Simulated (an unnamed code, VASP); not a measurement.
**TiSi2P4 (TiSi2P4 monolayer) in two plane-wave programs**

Wanted: the spread between two codes on one cell, functional and k mesh. The cell is taken from a series of runs on this material, whose earlier steps may have relaxed, scaled, displaced or heated it; both programs get it as it stands.

Main program and level: unnamed code; plane waves, with VASP 6.6.1 beside it; PBE with D3(BJ).

## (1) The starting structure

The cell holds 7 atoms: 4 P, 2 Si and 1 Ti. Its edges and angles: a = 3.504 Å, b = 3.504 Å, c = 27.337 Å, α = 90.0°, β = 90.0°, γ = 120.0°. Vacuum lies along c.

## (2) VASP: single point, PBE with D3(BJ)

With cell and atoms fixed, the geometry can't cause a difference; cores, projectors, grids and the points listed under the comparison can.

Lines of VASP's logs that name or quote its potential files are left out.

The input, INCAR:

```
SYSTEM = TiSi2P4
PREC = Accurate
ENCUT = 400
EDIFF = 1E-06
NELM = 120
ISMEAR = -1
SIGMA = 0.02585
LREAL = .FALSE.
ALGO = Normal
GGA = PE
IVDW = 12
NBANDS = 27
LASPH = .TRUE.
LORBIT = 11
LWAVE = .FALSE.
LCHARG = .FALSE.
ISIF = 2
LDIPOL = .TRUE.
IDIPOL = 3
DIPOL = 0.5 0.5 0.5
LVHAR = .TRUE.
GGA_COMPAT = .FALSE.
NELMDL = -8
KPAR = 2
```

The input, POSCAR:

```
TiSi2P4
1.0
    3.5042074224      0.0000000000      0.0000000000
   -1.7521037112      3.0347326480      0.0000000000
    0.0000000000      0.0000000000     27.3370641279
P Si Ti
4 2 1
Direct
    0.0000000000      0.0000000000      0.3292233562
    0.3333333333      0.6666666667      0.4479494793
    0.3333333333      0.6666666667      0.5520505207
    0.0000000000      0.0000000000      0.6707766438
    0.3333333333      0.6666666667      0.3661957048
    0.3333333333      0.6666666667      0.6338042952
    0.0000000000      0.0000000000      0.5000000000
```

The input, KPOINTS:

```
Automatic mesh
0
Gamma
18 18 1
0 0 0
```

Potentials, in the order of the species: P, Si and Ti_sv (PBE family, release 64).

On the command line:

```
mpirun -np 2 vasp_std
```

Numbers of over 12 decimals in the logs are rounded to 6 here.

The program printed:

```text
[banner, memory and clock lines left out]
running    2 mpi-ranks, on    1 nodes
 distrk:  each k-point on    1 cores,    2 groups
 distr:  one band on    1 cores,    1 groups

 POSCAR found type information on POSCAR P SiTi
 POSCAR found :  3 types and       7 ions
 LDA part: xc-table for (Slater+PW92), standard interpolation
 POSCAR, INCAR and KPOINTS ok, starting setup
 FFT: planning ... GRIDC
 FFT: planning ... GRID_SOFT
 FFT: planning ... GRID
 WAVECAR not read
 entering main loop
       N       E                     dE             d eps       ncg     rms          rms(c)
DAV:   1     0.236333137686E+03    0.23633E+03   -0.15390E+04  2286   0.995E+02
DAV:   2    -0.161767411382E+02   -0.25251E+03   -0.24691E+03  2492   0.255E+02
DAV:   3    -0.432937632793E+02   -0.27117E+02   -0.26770E+02  3024   0.781E+01
DAV:   4    -0.457577020976E+02   -0.24639E+01   -0.24545E+01  3188   0.196E+01
DAV:   5    -0.459620904159E+02   -0.20439E+00   -0.20437E+00  2860   0.389E+00
DAV:   6    -0.459641339671E+02   -0.20436E-02   -0.20435E-02  3052   0.597E-01
DAV:   7    -0.459642056028E+02   -0.71636E-04   -0.71634E-04  3004   0.870E-02
DAV:   8    -0.459642063266E+02   -0.72384E-06   -0.72387E-06  2860   0.106E-02    0.158E+01
DAV:   9    -0.437612953395E+02    0.22029E+01   -0.26820E+01  2737   0.339E+01    0.117E+01
DAV:  10    -0.434076856089E+02    0.35361E+00   -0.29950E+01  2961   0.379E+01    0.764E+00
DAV:  11    -0.426602436359E+02    0.74744E+00   -0.25299E+00  2718   0.113E+01    0.227E+00
DAV:  12    -0.426195544741E+02    0.40689E-01   -0.64885E-01  3108   0.451E+00    0.926E-01
DAV:  13    -0.426204217575E+02   -0.86728E-03   -0.26365E-02  2513   0.932E-01    0.647E-01
DAV:  14    -0.426193680719E+02    0.10537E-02   -0.10679E-02  2774   0.622E-01    0.177E-01
[...]
DAV:  20    -0.426194783674E+02   -0.88523E-04   -0.17115E-05  1928   0.126E-02    0.654E-03
DAV:  21    -0.426194954574E+02   -0.17090E-04   -0.14552E-06  1820   0.802E-03    0.442E-03
DAV:  22    -0.426195139207E+02   -0.18463E-04   -0.12149E-06  1851   0.642E-03    0.205E-03
DAV:  23    -0.426195317599E+02   -0.17839E-04   -0.11197E-06  1644   0.381E-03    0.744E-04
DAV:  24    -0.426195389058E+02   -0.71460E-05   -0.29102E-07  1529   0.225E-03    0.947E-04
DAV:  25    -0.426195417844E+02   -0.28786E-05   -0.99161E-08  1379   0.165E-03    0.610E-04
DAV:  26    -0.426195435234E+02   -0.17389E-05   -0.16174E-07  1479   0.185E-03    0.395E-04
DAV:  27    -0.426195444117E+02   -0.88836E-06   -0.22046E-08  1184   0.616E-04
   1 F= -.44999927E+02 E0= -.44998883E+02  d E =-.208767E-02
```

From OUTCAR (step 2):

```text
ion  position               nearest neighbor table
   1  0.000  0.000  0.329-   5 2.26   5 2.26   5 2.26
   2  0.333  0.667  0.448-   5 2.23   7 2.47   7 2.47   7 2.47   3 2.85
   3  0.333  0.667  0.552-   6 2.23   7 2.47   7 2.47   7 2.47   2 2.85
   4  0.000  0.000  0.671-   6 2.26   6 2.26   6 2.26
   5  0.333  0.667  0.366-   2 2.23   1 2.26   1 2.26   1 2.26
   6  0.333  0.667  0.634-   3 2.23   4 2.26   4 2.26   4 2.26
   7  0.000  0.000  0.500-   2 2.47   3 2.47   2 2.47   3 2.47   2 2.47   3 2.47

  LATTYP: Found a hexagonal cell.
 ALAT       =     3.5042074224
 C/A-ratio  =     7.8012117528

 Subroutine GETGRP returns: Found 12 space group operations
 (whereof 12 operations were pure point group operations)

The static configuration has the point symmetry D_3h.

 Found     37 irreducible k-points:

   k-points           NKPTS =     37   k-points in BZ     NKDIM =     37   number of bands    NBANDS=     27

   dimension x,y,z NGX =    24 NGY =   24 NGZ =  180
   dimension x,y,z NGXF=    48 NGYF=   48 NGZF=  360

   ENCUT  =  400.0 eV  29.40 Ry    5.42 a.u.   5.71  5.71 44.58*2*pi/ulx,y,z

   NELECT =      40.0000    total number of electrons

 k-points in reciprocal lattice and weights: Automatic mesh
   0.00000000  0.00000000  0.00000000       0.003
   0.05555556  0.00000000  0.00000000       0.019
   0.11111111  0.00000000  0.00000000       0.019
   0.16666667  0.00000000  0.00000000       0.019
   0.22222222 -0.00000000  0.00000000       0.019
   0.27777778  0.00000000  0.00000000       0.019
   0.33333333  0.00000000  0.00000000       0.019
   0.38888889  0.00000000  0.00000000       0.019
   0.44444444 -0.00000000  0.00000000       0.019
[...]
0.33333333  0.27777778  0.00000000       0.037
   0.33333333  0.33333333  0.00000000       0.006

 dipolmoment           0.000000      0.000000      0.000000 electrons x Angstroem

 average (electrostatic) potential at core
       1 -88.4085       2 -87.9897       3 -87.9897       4 -88.4085       5 -89.9333
       6 -89.9333       7 -81.0269

 E-fermi :  -0.3231

 k-point     1 :       0.0000    0.0000    0.0000
  band No.  band energies     occupation
    ...
     16      -1.1311      2.00000
     17      -1.1311      2.00000
     18      -1.1182      2.00000
     19      -0.3068      0.69427
     20      -0.3067      0.69427
     21       0.4802      0.00000
     22       2.4915      0.00000
     23       2.4915      0.00000
     24       2.6850      0.00000
     25       2.6850      0.00000
    ...

 k-point     2 :       0.0556    0.0000    0.0000
  band No.  band energies     occupation
    ...
     16      -1.3542      2.00000
     17      -1.1930      2.00000
     18      -1.1143      2.00000
     19      -0.3723      1.74034
     20      -0.3584      1.59329
     21       0.4969      0.00000
     22       2.4045      0.00000
     23       2.5739      0.00000
     24       2.5740      0.00000
     25       2.7248      0.00000
    ...

 k-point     3 :       0.1111    0.0000    0.0000
  band No.  band energies     occupation
    ...
     16      -1.5828      2.00000
     17      -1.2905      2.00000
     18      -1.1614      2.00000
     19      -0.5716      1.99987
     20      -0.4988      1.99777
     21       0.4825      0.00000
     22       2.2080      0.00000
     23       2.3089      0.00000
     24       2.7551      0.00000
     25       2.7728      0.00000
    ...

 Edisp (eV)   -2.38038

  Total      -0.09215    -0.09215    -0.24095     0.00000    -0.00000     0.00000
  in kB      -0.50785    -0.50785    -1.32793     0.00000    -0.00000     0.00000
  external pressure =       -0.78 kB  Pullay stress =        0.00 kB

  energy-cutoff  :      400.00
  volume of cell :      290.71
      direct lattice vectors                 reciprocal lattice vectors
     3.504207422  0.000000000  0.000000000     0.285371235  0.164759159  0.000000000
    -1.752103711  3.034732648  0.000000000     0.000000000  0.329518319  0.000000000
     0.000000000  0.000000000 27.337064128     0.000000000  0.000000000  0.036580373

 POSITION                                       TOTAL-FORCE (eV/Angst)
 -----------------------------------------------------------------------------------
      0.00000      0.00000      9.00000        -0.000000     -0.000000      0.028505
     -0.00000      2.02316     12.24562         0.000000     -0.000000     -0.021434
     -0.00000      2.02316     15.09144         0.000000      0.000000      0.021434
      0.00000      0.00000     18.33706        -0.000000      0.000000     -0.028505
     -0.00000      2.02316     10.01072        -0.000000     -0.000000     -0.010026
     -0.00000      2.02316     17.32635        -0.000000      0.000000      0.010026
      0.00000      0.00000     13.66853         0.000000      0.000000     -0.000000
 -----------------------------------------------------------------------------------
    total drift:                                0.000000     -0.000000     -0.000000

  FREE ENERGIE OF THE ION-ELECTRON SYSTEM (eV)
  ---------------------------------------------------
  free  energy   TOTEN  =       -44.9999269255 eV

  energy  without entropy=      -44.9978392534  energy(sigma->0) =      -44.99888309

 vacuum level on the upper side and lower side of the slab         5.212         5.212

 total charge
# of ion       s       p       d       tot
------------------------------------------
    1        1.063   1.475   0.000   2.539
    2        1.036   1.531   0.000   2.567
    3        1.036   1.531   0.000   2.567
    4        1.063   1.475   0.000   2.539
    5        0.740   0.890   0.000   1.630
    6        0.740   0.890   0.000   1.630
    7        2.186   6.173   1.927  10.285
--------------------------------------------------
tot          7.865  13.965   1.927  23.757

[... 3 further parts left out ...]
```

## (3) the unnamed code: single point, PBE with D3(BJ)

The unnamed code runs on its PAW soft_1 files.

The same cell, functional, mesh and smearing now go to the unnamed code, which takes its cutoff from its data sets.

The input, input.yaml:

```yaml
crystal:
  lattice:
    - [3.5042074224, 0.0, 0.0]
    - [-1.7521037112, 3.034732648, 0.0]
    - [0.0, 0.0, 27.3370641279]
  atoms:
    - { symbol: P, position: [0.0, 0.0, 0.3292233562] }
    - { symbol: Si, position: [0.3333333333, 0.6666666667, 0.3661957048] }
    - { symbol: P, position: [0.3333333333, 0.6666666667, 0.4479494793] }
    - { symbol: Ti, position: [0.0, 0.0, 0.5] }
    - { symbol: P, position: [0.3333333333, 0.6666666667, 0.5520505207] }
    - { symbol: Si, position: [0.3333333333, 0.6666666667, 0.6338042952] }
    - { symbol: P, position: [0.0, 0.0, 0.6707766438] }
kpoints:
  mp_grid: { grid: [18, 18, 1] }
  band_path:
    path: [[0, 0, 0], [0.5, 0, 0], [0.33333333, 0.33333333, 0], [0, 0, 0]]
    npoints: 16
hamiltonian:
  xc: pbe
  dispersion: d3bj
  pseudopotentials: { kind: paw, paw: { folder: soft_1 } }
scf:
  occupations: { method: fermi_dirac, width: 0.02585 }
  convergence: { dr2_threshold: 1.0e-10 }
efield:
  axis: 3
  dipole_correction: true
  ramp_position: 0.97
  ramp_width: 0.06
  amplitude: 0
output:
  dos: { projected: true, e_range: [-6, 5] }
  write_potential: true
  write_density: true
  volumetric_format: npy
  elf: true
```

On the command line:

```
dft run input.yaml --threads 2 --pin off --max-ram 3072MiB --backend cpu --events-out ev --progress --plain --runs-dir out
```

The program printed:

```text
Engine: dft, aarch64-unknown-linux-gnu
Pseudopotentials: kind: paw
Pseudopotential: P, paw, valence charge 5, recommended cutoff 420 eV (normal), soft_1/P.paw
Pseudopotential: Si, paw, valence charge 4, recommended cutoff 420 eV (normal), soft_1/Si.paw
Pseudopotential: Ti, paw, valence charge 12, recommended cutoff 420 eV (normal), soft_1/Ti.paw
Functional definition: PBE
  parameter kappa = 0.804
  parameter beta = 0.066725
  exchange = pbe_x(kappa = kappa, mu = beta*pi^2/3)
  correlation = pbe_c(beta = beta)
Crystal: 7 atoms, lattice volume = 290.711 Å³
Basis set: ecut = 420 eV, 5641 PW (Γ)
Bands: 27, of which v1, the nominal top of the filled ones, is band 20 counted from 1 (19 counted from 0)
Symmetry: 6 space group operations
k-points: 37 of 324 (time reversal used)
Non-local potential: P, projectors of the file, l = 0: 2, l = 1: 2, l = 2: 1
Non-local potential: Si, projectors of the file, l = 0: 2, l = 1: 2, l = 2: 1
Non-local potential: Ti, projectors of the file, l = 0: 3, l = 1: 2, l = 2: 3, l = 3: 1
PAW form: soft (Blöchl's): semilocal exchange-correlation on the pseudo side does not see the compensation charge
PAW one-centre angular grid: P, 110 points (default); XC on 64 Gauss nodes
PAW one-centre angular grid: Si, 110 points (default); XC on 64 Gauss nodes
PAW one-centre angular grid: Ti, 590 points (default); XC on 64 Gauss nodes
Initial density: superposition of atomic densities (neutral atoms: chi_scale 0, normalization atom)
Initial wavefunctions: pseudopotential atomic-orbital guess
Functional: x = pbe(κ = 0.804, μ = 0.219515), c = pbe(β = 0.066725)
SCF iter   1: F=—  HF=-6800.054342 eV  |F-HF|=—  |Δ(HF+E_count)|=         —  Δρ=3.43e-2  dr2=5.39e0  ethr=3.10e-3  p=0.000 e·Å  D=2.97e-14 V/Å  ΔV_dip=-0.00 eV  dr2_dipole=7.15e-8  V_vac-E_F(+/−)=7.50/7.50 eV  ⟨swp⟩=10.5  Hψ=7059  notcnv=0
efield: sawtooth ramp at fractional position 0.9700 (set: `efield.ramp_position`, or a place that a band, a saddle search or an elastic batch's reference lends), width 0.0600; the density the first Hamiltonian is built on has a dipole p = 0.000 e·Å; the dipole correction subtracts the counter field D = 2.97e-14 V/Å, which shifts the + side's vacuum level by -0.00 eV against the − side's; the planar-averaged density in the ramp window peaks in size at 6.0e-7 e/Å³
preconditioner: auto → LDOS  [metal: Δε(μ)=0.046 eV  Ē_g=7.592 eV  σ=0.026 eV  W_gap=0.40  n_scr=16 (ndim 8)  ℏωp=12.3 eV  f_vac=0.513  D(μ)=0.42/eV (n_scr^D=4)  β→1.0]
SCF iter   2: F=—  HF=-6801.595796 eV  |F-HF|=—  |Δ(HF+E_count)|=    1.54e0  Δρ=3.59e-2  dr2=1.80e1  ethr=3.10e-3  p=0.000 e·Å  D=9.24e-5 V/Å  ΔV_dip=-0.00 eV  dr2_dipole=2.09e-5  V_vac-E_F(+/−)=2.51/2.51 eV  ⟨swp⟩=5.8  Hψ=3048  notcnv=0  defer=46  recentre
SCF iter   3: F=—  HF=-6798.957200 eV  |F-HF|=—  |Δ(HF+E_count)|=    2.64e0  Δρ=1.16e-2  dr2=6.41e-1  ethr=3.10e-3  p=-0.000 e·Å  D=-2.38e-5 V/Å  ΔV_dip=0.00 eV  dr2_dipole=2.57e-8  V_vac-E_F(+/−)=6.30/6.30 eV  ⟨swp⟩=4.7  Hψ=2865  notcnv=0  defer=37
SCF iter   4: F=—  HF=-6798.893573 eV  |F-HF|=—  |Δ(HF+E_count)|=   6.36e-2  Δρ=4.31e-3  dr2=3.07e-1  ethr=1.60e-3  p=0.000 e·Å  D=1.58e-5 V/Å  ΔV_dip=-0.00 eV  dr2_dipole=8.79e-8  V_vac-E_F(+/−)=5.24/5.24 eV  ⟨swp⟩=3.6  Hψ=1917  notcnv=0  defer=64
SCF iter   5: F=—  HF=-6798.836470 eV  |F-HF|=—  |Δ(HF+E_count)|=   5.71e-2  Δρ=7.22e-4  dr2=1.53e-3  ethr=7.68e-4  p=-0.000 e·Å  D=-6.53e-8 V/Å  ΔV_dip=0.00 eV  dr2_dipole=8.40e-9  V_vac-E_F(+/−)=5.55/5.55 eV  ⟨swp⟩=3.0  Hψ=1678  notcnv=0  defer=64
SCF iter   6: F=—  HF=-6798.837035 eV  |F-HF|=—  |Δ(HF+E_count)|=   5.66e-4  Δρ=2.83e-4  dr2=1.91e-4  ethr=3.82e-6  p=-0.000 e·Å  D=-8.46e-6 V/Å  ΔV_dip=0.00 eV  dr2_dipole=1.09e-8  V_vac-E_F(+/−)=5.54/5.54 eV  ⟨swp⟩=3.2  Hψ=2185  notcnv=0  defer=64
SCF iter   7: F=—  HF=-6798.837176 eV  |F-HF|=—  |Δ(HF+E_count)|=   1.41e-4  Δρ=6.44e-5  dr2=1.68e-5  ethr=4.78e-7  p=0.000 e·Å  D=8.98e-6 V/Å  ΔV_dip=-0.00 eV  dr2_dipole=1.47e-8  V_vac-E_F(+/−)=5.54/5.54 eV  ⟨swp⟩=2.2  Hψ=1518  notcnv=0  defer=64
SCF iter   8: F=—  HF=-6798.837191 eV  |F-HF|=—  |Δ(HF+E_count)|=   1.47e-5  Δρ=3.49e-5  dr2=8.00e-6  ethr=4.19e-8  p=-0.000 e·Å  D=-1.21e-5 V/Å  ΔV_dip=0.00 eV  dr2_dipole=2.65e-8  V_vac-E_F(+/−)=5.55/5.55 eV  ⟨swp⟩=2.0  Hψ=1510  notcnv=0  defer=64
SCF iter   9: F=—  HF=-6798.837190 eV  |F-HF|=—  |Δ(HF+E_count)|=   9.16e-7  Δρ=7.42e-6  dr2=2.84e-7  ethr=2.00e-8  p=0.000 e·Å  D=7.62e-6 V/Å  ΔV_dip=-0.00 eV  dr2_dipole=7.45e-9  V_vac-E_F(+/−)=5.54/5.54 eV  ⟨swp⟩=2.1  Hψ=1337  notcnv=0  defer=64
SCF iter  10: F=—  HF=-6798.837268 eV  |F-HF|=—  |Δ(HF+E_count)|=   7.82e-5  Δρ=2.58e-6  dr2=4.42e-8  ethr=7.09e-10  p=-0.000 e·Å  D=-1.22e-5 V/Å  ΔV_dip=0.00 eV  dr2_dipole=1.39e-8  V_vac-E_F(+/−)=5.54/5.54 eV  ⟨swp⟩=2.6  Hψ=1754  notcnv=0  defer=64
SCF iter  11: F=—  HF=-6798.837268 eV  |F-HF|=—  |Δ(HF+E_count)|=   2.18e-8  Δρ=1.30e-6  dr2=2.73e-8  ethr=1.11e-10  p=0.000 e·Å  D=1.25e-5 V/Å  ΔV_dip=-0.00 eV  dr2_dipole=1.28e-8  V_vac-E_F(+/−)=5.54/5.54 eV  ⟨swp⟩=2.1  Hψ=1395  notcnv=0  defer=64
SCF iter  12: F=—  HF=-6798.837268 eV  |F-HF|=—  |Δ(HF+E_count)|=   1.30e-9  Δρ=4.02e-7  dr2=8.57e-10  ethr=6.82e-11  p=0.000 e·Å  D=3.93e-7 V/Å  ΔV_dip=-0.00 eV  dr2_dipole=5.92e-11  V_vac-E_F(+/−)=5.54/5.54 eV  ⟨swp⟩=2.0  Hψ=1289  notcnv=0  defer=64
SCF iter  13: F=—  HF=-6798.837268 eV  |F-HF|=—  |Δ(HF+E_count)|=  5.93e-10  Δρ=1.84e-7  dr2=2.10e-10  ethr=2.14e-12  p=0.000 e·Å  D=3.30e-7 V/Å  ΔV_dip=-0.00 eV  dr2_dipole=1.08e-12  V_vac-E_F(+/−)=5.54/5.54 eV  ⟨swp⟩=2.2  Hψ=1563  notcnv=0  defer=64
SCF iter  14: F=-6798.837268 eV  HF=-6798.837268 eV  |F-HF|=2.09e-11  |Δ(HF+E_count)|=  4.64e-11  Δρ=5.48e-8  dr2=2.06e-11  ethr=1.00e-12  p=0.000 e·Å  D=4.86e-9 V/Å  ΔV_dip=-0.00 eV  dr2_dipole=1.25e-12  V_vac-E_F(+/−)=5.54/5.54 eV  ⟨swp⟩=13.1  Hψ=4264  notcnv=0
SCF 1 converged in 14 iterations: F = -6798.837268 eV  dr2 = 2.06e-11
  greatest PAW one-centre occupation: 0.999 electrons in one spin orbital (limit 2), on the Ti atom at site 3 (counted from 0), in its partial waves of l = 0
NSCF: frozen V_eff on 49 k-points
efield: sawtooth ramp at fractional position 0.9700 (kept from the solve that this one continues, or follows in the run), width 0.0600; the density the first Hamiltonian is built on has a dipole p = 0.000 e·Å; the dipole correction subtracts the counter field D = 4.86e-9 V/Å, which shifts the + side's vacuum level by -0.00 eV against the − side's; the planar-averaged density in the ramp window peaks in size at 5.8e-7 e/Å³
WARN: The output density's exchange-correlation potential varies sharply where the density is thin. Do not read a vacuum level from v_tot or v_xc, or from such a field of the output density. On a cell that repeats whose density bears no net charge and no dipole along the vacuum's axis use v_es (v_loc + v_h of the components); under efield.dipole_correction with no amplitude use v_es + v_field, which holds any externa [...]
SCF converged after 14 iterations
Free energy (F): -6798.837268 eV
Harris-Foulkes:  -6798.837268 eV  (|F-HF|=2.09e-11)
Internal energy: -6798.835192 eV  (E = F + TS)
E sigma→0 (E₀):  -6798.836230 eV
Entropy (-TS):   -0.002076 eV (-0.297 meV/atom)
Fermi energy:    0.290632 eV
Dipole field:    D = -0.000001 V/Å  (p = -0.000002 e·Å, saw-weighted, corrected)
Work function:   Φ+ = 5.5445 eV   Φ− = 5.5444 eV
Levels:          The Fermi level and band energies are counted from a zero that moves with the ramp; work functions are not
--- Per-component energies (eV) ---
  E_band       = -459.387818
  E_kinetic    = 640.121130
  E_local      = -25817.337919  (includes V_loc(G=0)·N_el)
  E_nonlocal   = 235.575885
  E_hartree    = 12587.968926
  E_xc         = -521.998947
  E_vxc        = -486.730628  (∫ρ·V_xc dr)
  E_paw        = -4297.737894  (= ΣΔE_a)
  E_vpaw       = -206.954232  (= ΣTr[D̂ρ^β])
  E_aug_tail   = -0.000006  (compensation charges beyond the density's cutoff)
  E_efield     = 0.000000  (sawtooth field / dipole correction)
  E_vefield    = 0.000000  (∫n·V_field dr)
  E_ewald      = 10376.954279
  E_disp       = -2.380646  (pairwise vdW)
  E_smearing   = -0.002076  (= −TS)
  E_closure    = 0.000000  (closes the sum)
  Σ components = -6798.837268   (vs F -6798.837268, Δ=0.00e0)
--- Band table (eV; the first three rows and the last of 37) ---
  k-point 0: bands = [... 16 lower, -0.5294, -0.5037, 0.3065, 0.3065, 1.0918, 3.1022, 3.1022, 3.2929, ... 3 higher]
  k-point 1: bands = [... 16 lower, -0.5902, -0.4991, 0.2411, 0.2548, 1.1096, 3.0146, 3.1811, 3.1852, ... 3 higher]
  k-point 2: bands = [... 16 lower, -0.6832, -0.5456, 0.0419, 0.1142, 1.0963, 2.8162, 2.9150, 3.3685, ... 3 higher]
  k-point 36: bands = [... 16 lower, -2.2146, -2.2139, -0.9649, -0.3112, 1.3486, 2.1111, 2.2928, 2.4094, ... 3 higher]
```

It took 29 s on 2 threads of Arm Neoverse V2, shared host; peak memory 0.69 GiB.

## (4) Differences

Known differences besides the potentials themselves: the cutoff is 420 eV in the unnamed code and 400 eV in VASP. Total energies have different zeros and are not compared.

Both answers:

| quantity | unnamed code | VASP | difference |
| --- | --- | --- | --- |
| work function, lower of the two faces (eV) | 5.54 | 5.54 | +0.01 |
| work function, higher of the two faces (eV) | 5.54 | 5.54 | +0.01 |

Where the cell holds vacuum, a pressure given here is an average over it and none of the material.

## (5) Outcome

| Quantity | Value |
| --- | --- |
| difference in work function, higher of the two faces (single point, PBE with D3(BJ)) | 0.0094 eV |

What this shows: The difference in work function, higher of the two faces is 0.0094 eV (single point, PBE with D3(BJ)). How closely two codes agree says nothing of how well the functional describes the real material.

[Lines on the potential files, build, host, timing and source positions are cut from VASP's logs without a mark.]

[Logs are printed without paths, hosts, clocks, repeated set-up lines and the standing remarks that a program may print on its own settings, such as how far it seeks lower states.]

[Hosts, paths, dates, database ids (printed as entryN), source tags and the programs' standing remarks are cut or masked in the printed files.]

[VASP runs that did not converge can be left out without a line of their own.]
